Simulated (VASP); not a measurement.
VASP runs on Y$_{3}$As (a trial cell in the D03 structure, space group Fm-3m) share one base input (PBE GGA, plane waves, VASP's PBE PAW potentials (set 64)) and change the settings named in each case.

File KPOINTS:
```
Automatic
0
Gamma
  4 4 4
0 0 0
```

INCAR:
```
# general
SYSTEM =Y3As
PREC   =Accurate
ENCUT  =400
LREAL  =.False.
LASPH  =.True.

# electronic loop
EDIFF  =1E-6   # SCF stop (eV)
NELM   =100   # most electronic steps
ALGO   =Normal
LMAXMIX=4   # l cut-off of mixed one-centre charges

# smearing
ISMEAR =0   # Gaussian
SIGMA  =0.05

# functional
GGA    =PE

# ions
ISIF   =2

# output
LWAVE  =.False.
LCHARG =.False.
```

File POSCAR:
```
Y3As
8.2593560
  0.0000000000   0.5000000000   0.5000000000
  0.5000000000   0.0000000000   0.5000000000
  0.5000000000   0.5000000000   0.0000000000
As Y
1 3
Cartesian
  0.0000000000   0.0000000000   0.0000000000
  0.5000000000   0.5000000000   0.5000000000
  0.2500000000   0.2500000000   0.2500000000
  0.7500000000   0.7500000000   0.7500000000
```

POTCAR, in this order: As Y_sv (PBE.64 set). Program: vasp_std.

```
change          E(σ→0) (eV/atom)  −TS (eV)
--------------  ----------------  --------
base run                 -5.8458   -0.0163
NELECT = 37.5            -6.1841   -0.0161
NELECT = 37.9            -5.9135   -0.0162
NELECT = 37.98           -5.8594   -0.0163
NELECT = 38.02           -5.8323   -0.0163
NELECT = 38.1            -5.7781   -0.0162
NELECT = 38.5                  …         …
```

**Question.** Fill in the missing entries.

**Answer.** 
- NELECT = 38.5, E(σ→0) (eV/atom): -5.5069
- NELECT = 38.5, −TS (eV): -0.0109

Charged cells carry a uniform compensating background, so the change of energy with NELECT depends on the code's zero of the potential and is no ionization energy or electron affinity. The 4×4×4 mesh is coarse for a metal at this narrow smearing: −TS and its changes belong to this mesh and aren't converged.

Left out are runs that ran out of time, are held back, or changed the cell or the kind of run, fixed moments of cells without a moment, rows past the twelfth, gaps on odd meshes, pressures of charged cells and columns that move by less than the noise.

The structure was generated: Y3As was put into the D03 type (Fm-3m), which need not be its known phase. The cell was not relaxed at this level.
